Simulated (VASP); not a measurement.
# MgH12Cl2O6 in VASP: a series of runs

Runs on MgH12Cl2O6. Level: PBE+D3(BJ). Tasks: single point, molecular dynamics.

Program: VASP 6.6.1. These are calculated values, not measurements. Logs are shortened: lines on timing, memory, paths and dates and some standing lists are left out, and cuts for length are marked.

### Step 1. The cell of the first run

The cell holds a disordered packing, 21 atoms: a = 6.266 Å, b = 6.266 Å, c = 6.266 Å, α = 90.00°, β = 90.00°, γ = 90.00°.

### Step 2. Single point, PBE+D3(BJ)

INCAR

```
SYSTEM = MgH12Cl2O6
PREC = Accurate ; ENCUT = 520
EDIFF = 1E-6 ; ISMEAR = -1
SIGMA = 0.02 ; LREAL = .False.
LASPH = .True. ; NELM = 120
ALGO = Normal ; ISIF = 2
LWAVE = .False. ; LCHARG = .True.
GGA = PE ; IVDW = 12
LELF = .True. ; LVHAR = .True.
NBANDS = 48 ; GGA_COMPAT = .False.
```

KPOINTS

```
Automatic mesh
0
Gamma
  1 1 1
  0 0 0
```

POSCAR

```
MgH12Cl2O6
1.0
    6.2658270000      0.0000000000      0.0000000000
    0.0000000000      6.2658270000      0.0000000000
    0.0000000000      0.0000000000      6.2658270000
O H Mg Cl
6 12 1 2
Direct
    0.6474803725      0.5192610648      0.3257032152
    0.3649318757      0.9103985795      0.1045512428
    0.2256206563      0.5949892967      0.7148457817
    0.7479778807     -0.0987100346      0.9591870315
   -0.0549967307      0.8767876930      0.5098449095
    0.4311003160      0.0650991481      0.5233945974
    0.7734174595      0.6015965650      0.3662724809
    0.6012614137      0.5282303517      0.1817317969
    0.5069243054      0.9236450352      0.0580130923
    0.2989549504      1.0439643482      0.0938104419
    0.1498924244      0.7216445650      0.6460280502
    0.2371753960      0.6377450255      0.8662543667
    0.7897600748      0.0194068556      0.8739309272
    0.8331382274     -0.2271687361      0.9216979658
   -0.0572151130      0.8310315622      0.3574627898
   -0.0112515076      1.0240946646      0.4983859273
    0.5865147570      0.0521559245      0.5203303570
    0.3764706558     -0.0196941282      0.4008569020
    0.4151247712      0.3676130860      0.5361941847
    0.6753458083      0.3424767393      0.8565668985
    0.1627877693      0.3589629908      0.2747283000
```

Potentials or basis: VASP PAW PBE potentials, release 64 (O, H, Mg, Cl).

Launch:

```sh
$ cat potpaw_PBE.64/O/POTCAR potpaw_PBE.64/H/POTCAR potpaw_PBE.64/Mg/POTCAR potpaw_PBE.64/Cl/POTCAR > POTCAR
$ mpirun -np 1 vasp_gam > vasp.out
```

OUTCAR:

```text
SYSTEM = MgH12Cl2O6
   PREC = Accurate
   ENCUT = 520
   EDIFF = 1E-6
   ISMEAR = -1
   LREAL = .False.
   LASPH = .True.
   NELM = 120
   ISIF = 2
   GGA = PE
   IVDW = 12
 IVDW          = 12

 ion  position               nearest neighbor table
   1  0.647  0.519  0.326-   8 0.95   7 0.98  19 2.18
   2  0.365  0.910  0.105-  10 0.94   9 0.94
   3  0.226  0.595  0.715-  12 0.99  11 1.02  19 2.17
   4  0.748  0.901  0.959-  13 0.95  14 0.99
   5  0.945  0.877  0.510-  16 0.97  15 1.00
   6  0.431  0.065  0.523-  17 0.98  18 0.99  19 1.90
   7  0.773  0.602  0.366-   1 0.98
   8  0.601  0.528  0.182-   1 0.95
   9  0.507  0.924  0.058-   2 0.94
  10  0.299  0.044  0.094-   2 0.94
  11  0.150  0.722  0.646-   3 1.02
  12  0.237  0.638  0.866-   3 0.99
  13  0.790  0.019  0.874-   4 0.95
  14  0.833  0.773  0.922-   4 0.99
  15  0.943  0.831  0.357-   5 1.00
  16  0.989  0.024  0.498-   5 0.97
  17  0.587  0.052  0.520-   6 0.98  19 2.25
  18  0.376  0.980  0.401-   6 0.99
  19  0.415  0.368  0.536-   6 1.90   3 2.17   1 2.18  17 2.25  21 2.28  20 2.59
  20  0.675  0.342  0.857-  19 2.59
  21  0.163  0.359  0.275-  19 2.28

  LATTYP: Found a simple cubic cell.
 ALAT       =     6.2658270000

  Lattice vectors:

 A1 = (   6.2658270000,   0.0000000000,   0.0000000000)
 A2 = (   0.0000000000,   6.2658270000,   0.0000000000)
 A3 = (   0.0000000000,   0.0000000000,   6.2658270000)

Analysis of symmetry for initial positions (statically):
=====================================================================
 Subroutine PRICEL returns:
 Original cell was already a primitive cell.

 Routine SETGRP: Setting up the symmetry group for a
 simple cubic supercell.

 Subroutine GETGRP returns: Found  1 space group operations
 (whereof  1 operations were pure point group operations)
 out of a pool of 48 trial point group operations.

The static configuration has the point symmetry C_1 .

Analysis of symmetry for dynamics (positions and initial velocities):
=====================================================================
 Subroutine PRICEL returns:
 Original cell was already a primitive cell.

 Routine SETGRP: Setting up the symmetry group for a
 simple cubic supercell.

 Subroutine GETGRP returns: Found  1 space group operations
 (whereof  1 operations were pure point group operations)
 out of a pool of 48 trial point group operations.

The dynamic configuration has the point symmetry C_1 .

 Subroutine INISYM returns: Found  1 space group operations
 (whereof  1 operations are pure point group operations),
 and found     1 'primitive' translations

----------------------------------------------------------------------------------------

                                     Primitive cell

  volume of cell :     246.0001

  direct lattice vectors                    reciprocal lattice vectors
     6.265827000  0.000000000  0.000000000     0.159595852  0.000000000  0.000000000
     0.000000000  6.265827000  0.000000000     0.000000000  0.159595852  0.000000000
     0.000000000  0.000000000  6.265827000     0.000000000  0.000000000  0.159595852

  length of vectors
     6.265827000  6.265827000  6.265827000     0.159595852  0.159595852  0.159595852

  position of ions in fractional coordinates (direct lattice)
     0.647480372  0.519261065  0.325703215
     0.364931876  0.910398579  0.104551243
     0.225620656  0.594989297  0.714845782
     0.747977881  0.901289965  0.959187032
     0.945003269  0.876787693  0.509844910
     0.431100316  0.065099148  0.523394597
[... 13 lines left out ...]
     0.675345808  0.342476739  0.856566898
     0.162787769  0.358962991  0.274728300

  ion indices of the primitive-cell ions
   primitive index   ion index
                 1           1
                 2           2
                 3           3
                 4           4
                 5           5
                 6           6
[... 13 lines left out ...]
                20          20
                21          21

----------------------------------------------------------------------------------------

 KPOINTS: Automatic mesh

Automatic generation of k-mesh.
 Grid dimensions read from file:
 generate k-points for:    1    1    1

 Generating k-lattice:

  Cartesian coordinates                     Fractional coordinates (reciprocal lattice)
     0.159595852  0.000000000  0.000000000     1.000000000  0.000000000  0.000000000
     0.000000000  0.159595852  0.000000000     0.000000000  1.000000000  0.000000000
     0.000000000  0.000000000  0.159595852     0.000000000  0.000000000  1.000000000

  Length of vectors
     0.159595852  0.159595852  0.159595852

  Shift w.r.t. Gamma in fractional coordinates (k-lattice)
     0.000000000  0.000000000  0.000000000

 Subroutine IBZKPT returns following result:
 ===========================================

 Found      1 irreducible k-points:

 Following reciprocal coordinates:
            Coordinates               Weight
  0.000000  0.000000  0.000000      1.000000
   k-points           NKPTS =      1   k-points in BZ     NKDIM =      1   number of bands    NBANDS=     48
   number of dos      NEDOS =    301   number of ions     NIONS =     21
   total plane-waves  NPLWV = 110592
   dimension x,y,z NGX =    48 NGY =   48 NGZ =   48
   dimension x,y,z NGXF=    96 NGYF=   96 NGZF=   96
   ions per type =               6  12   1   2
   NGX,Y,Z   is equivalent  to a cutoff of  12.74, 12.74, 12.74 a.u.
   NGXF,Y,Z  is equivalent  to a cutoff of  25.47, 25.47, 25.47 a.u.
 SYSTEM =  MgH12Cl2O6
   PREC   = accura    normal or accurate (medium, high low for compatibility)
   ISTART =      0    job   : 0-new  1-cont  2-samecut
   ICHARG =      2    charge: 1-file 2-atom 10-const
   ISPIN  =      1    spin polarized calculation?
   LNONCOLLINEAR =      F non collinear calculations
   LSORBIT =      F    spin-orbit coupling
   LASPH  =      T    aspherical Exc in radial PAW
   ENCUT  =  520.0 eV  38.22 Ry    6.18 a.u.  11.65 11.65 11.65*2*pi/ulx,y,z
   NELM   =    120;   NELMIN=  2; NELMDL= -5     # of ELM steps
   EDIFF  = 0.1E-05   stopping-criterion for ELM
   LREAL  =      F    real-space projection
   EDIFFG = 0.1E-04   stopping-criterion for IOM
   NSW    =      0    number of steps for IOM
   IBRION =     -1    ionic relax: 0-MD 1-quasi-New 2-CG
   NFREE  =      0    steps in history (QN), initial steepest desc. (CG)
   ISIF   =      2    stress and relaxation
   ISYM   =      2    0-nonsym 1-usesym 2-fastsym
   POTIM  = 0.5000    time-step for ionic-motion
   TEBEG  =    0.0;   TEEND  =   0.0 temperature during run
   PSTRESS=    0.0 pullay stress
   NELECT =      64.0000    total number of electrons
   NUPDOWN=      -1.0000    fix difference up-down
   EMIN   =  10.00;   EMAX   =-10.00  energy-range for DOS
   EFERMI =   0.00;   METHOD = LEGACY
   ISMEAR =    -1;   SIGMA  =   0.02  broadening in eV -4-tet -1-fermi 0-gaus
   EFERMI_NEDOS =   21; number of points for ismear=-14 and -15
   IALGO  =     38    algorithm
   IMIX   =      4    mixing-type and parameters
     AMIX     =   0.40;   BMIX     =  1.00
     AMIX_MAG =   1.60;   BMIX_MAG =  1.00
  volume/ion in A,a.u.               =      11.71        79.05
  Fermi-wavevector in a.u.,A,eV,Ry     =   1.045097  1.974946 14.860648  1.092227
  Thomas-Fermi vector in A             =   2.179878
   LORBIT       =      0    0 simple, 1 ext, 2 COOP (PROOUT), +10 PAW based schemes
   GGA     = PE    functional components
   LHFCALC =     F    Hartree Fock is set to
   AEXX    =    0.0000 exact exchange contribution
   IVDW    =    12    specifies the selected vdW correction
   LEPSILON=     F    determine dielectric tensor
   LRPA    =     F    only Hartree local field effects (RPA)
 non-spin polarized calculation
  energy-cutoff  :      520.00
  volume of cell :      246.00
 maximum number of plane-waves:      3310
 NGX is ok and might be reduce to    48
   NGX = 23   NGY = 23   NGZ = 23

 number of electron      64.0000004 magnetization

 Free energy of the ion-electron system (eV)
  ---------------------------------------------------
  ext. energy  EPLUGINS =         0.00000000
  ---------------------------------------------------
  free energy    TOTEN  =       -97.21592998 eV

  energy without entropy =      -97.21592998  energy(sigma->0) =      -97.21592998

 E-fermi :  -1.4227     XC(G=0):  -7.3375

 val. band max:       -1.9216126703   @ k =   0.0000   0.0000   0.0000
 cond. band min:       1.8314456315   @ k =   0.0000   0.0000   0.0000
 fundamental gap:      3.7530583017
 Fermi energy:        -1.4226934089

 k-point     1 :       0.0000    0.0000    0.0000
  band No.  band energies     occupation
      1     -22.3642      2.00000
      2     -22.2033      2.00000
      3     -21.7906      2.00000
      4     -21.3560      2.00000
      5     -21.1678      2.00000
      6     -20.8834      2.00000
[... 36 lines left out ...]
     43       7.3487      0.00000
     44       7.6282      0.00000
 [bands above 44 left out]

------------------------ aborting loop because EDIFF is reached ----------------------------------------

 Edisp (eV)   -1.17226

 E8    (eV) :    -0.3081

  FORCE on cell =-STRESS in cart. coord.  units (eV):
  Direction    XX          YY          ZZ          XY          YZ          ZX
  --------------------------------------------------------------------------------------
  -------------------------------------------------------------------------------------
  Total       2.74051     3.83260    -1.07134     0.04287    -2.34923    -0.18308
  in kB      17.84868    24.96140    -6.97754     0.27922   -15.30034    -1.19240
  external pressure =       11.94 kB  Pullay stress =        0.00 kB

 VOLUME and BASIS-vectors are now :
 -----------------------------------------------------------------------------
  energy-cutoff  :      520.00
  volume of cell :      246.00
      direct lattice vectors                 reciprocal lattice vectors
     6.265827000  0.000000000  0.000000000     0.159595852  0.000000000  0.000000000
     0.000000000  6.265827000  0.000000000     0.000000000  0.159595852  0.000000000
     0.000000000  0.000000000  6.265827000     0.000000000  0.000000000  0.159595852

 POSITION                                       TOTAL-FORCE (eV/Angst)
 -----------------------------------------------------------------------------------
      4.05700      3.25360      2.04080        -0.306482     -0.109360      2.568931
      2.28660      5.70440      0.65510        -2.064022     -2.308957      1.576370
      1.41370      3.72810      4.47910        -0.305269      1.141671      0.014007
      4.68670      5.64733      6.01010         0.923862     -2.618755      1.020597
      5.92123      5.49380      3.19460        -0.120932     -0.814648     -0.997897
      2.70120      0.40790      3.27950         0.497466     -0.999464      0.031155
[... 13 lines left out ...]
      4.23160      2.14590      5.36710        -0.566240      0.297168     -0.963010
      1.02000      2.24920      1.72140        -0.752771     -0.099175     -0.585208
 -----------------------------------------------------------------------------------
    total drift:                               -0.001152     -0.001517     -0.000479

  FREE ENERGIE OF THE ION-ELECTRON SYSTEM (eV)
  ---------------------------------------------------
  free  energy   TOTEN  =       -98.3881893486 eV

  energy  without entropy=      -98.3881893486  energy(sigma->0) =      -98.38818935
```

It took 39 s on 1 thread of Intel Xeon 8481C, shared host; peak memory 0.31 GiB.

Results:

| Quantity | Value |
| --- | --- |
| Free energy | -98.3882 eV |
| Pressure | 1.2 GPa |
| Largest force | 3.475 eV/Å |
| Dispersion energy per atom | -0.056 eV |

Forces on the atoms (eV/Å):
```
O   -0.306 -0.109  2.569
O   -2.064 -2.309  1.576
O   -0.305  1.142  0.014
O    0.924 -2.619  1.021
O   -0.121 -0.815 -0.998
O    0.497 -0.999  0.031
H   -0.570 -0.548 -0.520
H    0.201  0.254 -1.454
H    2.322  0.167 -0.988
H   -0.904  2.118 -0.313
H    0.382 -1.244  0.236
H    0.374 -0.262 -0.426
H    0.386  1.146 -0.631
H   -0.746  0.985 -0.034
H    0.281  0.466  0.760
H    0.224  0.874 -0.127
H    0.040 -0.698  0.248
H    0.328  0.134 -0.328
Mg   0.375  2.119  0.913
Cl  -0.566  0.297 -0.963
Cl  -0.753 -0.099 -0.585
```

Stress tensor (GPa, compression positive):
```
 1.78  0.03 -0.12
 0.03  2.50 -1.53
-0.12 -1.53 -0.70
```

Caveat: the k points lie up to 1.00 Å⁻¹ apart, too coarse for converged energies, forces and pressures; the atoms stand as in a frame of molecular dynamics.

### Step 3. Single point, PBE+D3(BJ)

INCAR

```
SYSTEM = MgH12Cl2O6
PREC     = Accurate       ! precision mode
ENCUT    = 520            ! plane-wave cutoff, eV
EDIFF    = 1E-6           ! SCF threshold, eV
ISMEAR   = -1             ! smearing method
SIGMA    = 0.02           ! smearing width, eV
LREAL    = .FALSE.        ! projectors in reciprocal space
LASPH    = .TRUE.         ! aspherical terms in the spheres
NELM     = 120            ! most SCF steps
ALGO     = Normal         ! electronic algorithm
ISIF     = 2              ! what is computed and relaxed
LWAVE    = .FALSE.        ! write WAVECAR
LCHARG   = .FALSE.        ! write CHGCAR
GGA      = PE             ! functional
IVDW     = 12             ! dispersion correction
NBANDS   = 48             ! bands
GGA_COMPAT= .FALSE.
```

KPOINTS

```
regular mesh
0
G
  1 1 1
  0 0 0
```

POSCAR

```
MgH12Cl2O6
1.0
    6.2658270000      0.0000000000      0.0000000000
    0.0000000000      6.2658270000      0.0000000000
    0.0000000000      0.0000000000      6.2658270000
O H Mg Cl
6 12 1 2
Direct
    0.6318718982      0.5607719460      0.3335074524
    0.3659692488      0.9461480504      0.1710388748
    0.2710895146      0.6025381805      0.7112548751
    0.7109516429     -0.1598033268      0.9374181573
   -0.0072775709      0.8790060753      0.4843255328
    0.4323930425      0.0324139176      0.5375826687
    0.7679592814      0.5011788548      0.3892064048
    0.6241953377      0.5403596365      0.1708473598
    0.4842457348      0.8834268804      0.0918474130
    0.3352310876      1.0863530066      0.0931560989
    0.1464132348      0.6726007596      0.6559868314
    0.2384840820      0.5398968085      0.8577798270
    0.7410514207     -0.0185769572      0.9977294298
    0.7350027379     -0.1469079820      0.7796895765
    0.1467324265      0.8998812128      0.4355051616
   -0.0493789567      1.0305742562      0.4685734222
    0.4261368850     -0.0687538931      0.6495551186
    0.4084536646     -0.0344088657      0.3711241948
    0.4391120278      0.3960051881      0.5306721683
    0.6695205597      0.3418862347      0.8512204375
    0.1350978889      0.3502809765      0.2618967935
```

Potentials or basis: VASP PAW PBE potentials, release 64 (O, H, Mg, Cl).

Launch:

```sh
$ cat potpaw_PBE.64/O/POTCAR potpaw_PBE.64/H/POTCAR potpaw_PBE.64/Mg/POTCAR potpaw_PBE.64/Cl/POTCAR > POTCAR
$ mpirun -np 1 vasp_gam > vasp.out
```

Wall time 46 s (1 thread of Intel Xeon 8481C, shared host); peak memory 0.31 GiB.

The run converged. Its results:

```
Free energy                : -98.1152 eV
Pressure                   : -1.7 GPa
Largest force              : 2.279 eV/Å
Dispersion energy per atom : -0.057 eV
```

Forces on the atoms (eV/Å):
```
O   -0.038 -0.659 -0.619
O   -0.693  1.028 -1.578
O    0.606 -1.172  1.807
O    0.168  0.335 -0.459
O    1.512  0.775 -0.526
O    0.115  1.406 -1.789
H    0.091  0.673 -1.023
H    0.582 -0.075  1.512
H    0.495 -0.572 -0.623
H    0.019 -1.153  1.249
H   -1.235  0.553 -0.168
H    0.148  0.812 -1.304
H    0.381 -0.158 -0.619
H   -0.054  0.065  1.301
H   -1.759 -0.369  0.398
H   -0.153 -0.550  0.242
H    0.072 -0.744  0.917
H    0.412  0.911  1.402
Mg  -0.530 -1.343  0.195
Cl  -0.366  0.003 -0.434
Cl   0.226  0.234  0.118
```

Stress tensor (GPa, compression positive):
```
 0.29 -0.55 -0.44
-0.55 -1.13  1.51
-0.44  1.51 -4.20
```

Levels at points of the mesh, in eV from the Fermi level:
```
           k point  band 29  band 30  band 31  band 32  band 33  band 34  band 35  band 36
(0.00, 0.00, 0.00)    -1.05    -0.81    -0.74    -0.51     3.34     5.85     6.51     7.11
```

Caveat: the k points lie up to 1.00 Å⁻¹ apart, too coarse for converged energies, forces and pressures; the atoms stand as in a frame of molecular dynamics.

(Part 1 of 2 ends here.)
